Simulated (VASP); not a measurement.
A cell of ZrSe₂ (1T layered) near equilibrium:

```
CELL_PARAMETERS angstrom
      1.90140    -3.29332     0.00000
      1.90140     3.29332     0.00000
      0.00000     0.00000     6.72561
ATOMIC_POSITIONS crystal
  Zr 0.00000 0.00000 0.00000
  Se 0.33333 0.66667 0.23507
  Se 0.66667 0.33333 0.76493
```

Level of theory: PBE GGA, VASP's PBE PAW potentials (set 64) (plane waves; VASP).

Without a dispersion term in the relaxation, distances and binding between the weakly bound layers, chains or molecules are unreliable, and so is what depends on them.

```
run               ΔE (meV/atom)   σxx   σyy   σzz  largest shear component, with its sign (GPa)
----------------  -------------  ----  ----  ----  --------------------------------------------
as it is                    0.0  0.01  0.01  0.16                                          0.00
after one change            0.3  0.22  0.67  0.42                                         -0.09
```
Stress is in GPa, positive when the cell is compressed. The atoms keep their fractional coordinates and aren't relaxed after the change.

Name the change that produced these shifts.
A. shear strain γ_xz = +1.0 %
B. isotropic strain of -0.5 %
C. uniaxial strain of -0.5 % along y
D. uniaxial strain of -4.0 % along z

C, uniaxial strain of -0.5 % along y

The compound is ZrSe2 in the 1T layered structure.
